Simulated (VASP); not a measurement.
Set up this calculation in VASP 6.6.1, as the native input.

```
Task                   : relaxation of cell and atoms
Functional             : PBE
Potentials or basis    : VASP PAW PBE potentials, release 64 (Li_sv, Sb, P)
Cutoff                 : 600 eV
k mesh                 : 10 × 10 × 4
Occupations            : gaussian, width 0.05 eV
Spin                   : no spin polarisation
Further INCAR settings : ALGO = Normal; EDIFF = 1e-06; IBRION = 2; EDIFFG = -0.02; NSW = 40; ISIF = 3
```

The structure of Li2SbP lies in POSCAR:

```
Li2SbP
1.0
    3.1744357700      0.0000000000      0.0000000000
   -1.5872178800      2.7491420200      0.0000000000
    0.0000000000      0.0000000000      7.6602488500
Li Sb P
2 1 1
Direct
    0.0000000000      0.0000000000      0.6970943800
    0.0000000000      0.0000000000      0.3029056200
    0.6666666700      0.3333333300      0.0000000000
    0.6666666700      0.3333333300      0.5000000000
```

The cell was built by a generator and needn't be a form met in nature.

One way to write it, as run:

INCAR

```
SYSTEM = Li2SbP
ALGO = Normal
EDIFF = 1E-6
EDIFFG = -0.02
ENCUT = 600
GGA = PE
IBRION = 2
ISIF = 3
ISMEAR = 0
LASPH = .True.
LCHARG = .False.
LREAL = .False.
LWAVE = .False.
NELM = 80
NSW = 40
PREC = Accurate
SIGMA = 0.05
```

KPOINTS

```
k-points
0
Gamma
  10 10 4
  0 0 0
```

Potentials or basis: VASP PAW PBE potentials, release 64 (Li_sv, Sb, P).

The run is started by

```sh
$ cat potpaw_PBE.64/Li_sv/POTCAR potpaw_PBE.64/Sb/POTCAR potpaw_PBE.64/P/POTCAR > POTCAR
$ mpirun -np 1 vasp_std > vasp.out
```

It gave:

```json
{"Relaxed volume": "18.51 Å³/atom", "Relaxed cell": "a = 3.141 Å, b = 3.141 Å, c = 8.667 Å, α = 90.00°, β = 90.00°, γ = 120.00°", "Space group after relaxing (to 0.05 Å)": "P-6m2 (No. 187)", "Energy gained by relaxing": "93.3 meV/atom", "Ionic steps": "15", "Pressure after relaxing": "0.0 GPa", "Largest force after relaxing": "0.003 eV/Å", "Band gap on the k mesh": "none (metal or under the smearing width)"}
```

Caveat: the cutoff is under 1.25 times the usual one of these potentials, so pressure, stress and relaxed cells hold a basis-set (Pulay) error.

It took 3.9 min on 1 thread of AMD EPYC 9R45 (Zen 5), on a shared host, peak memory 0.22 GiB.
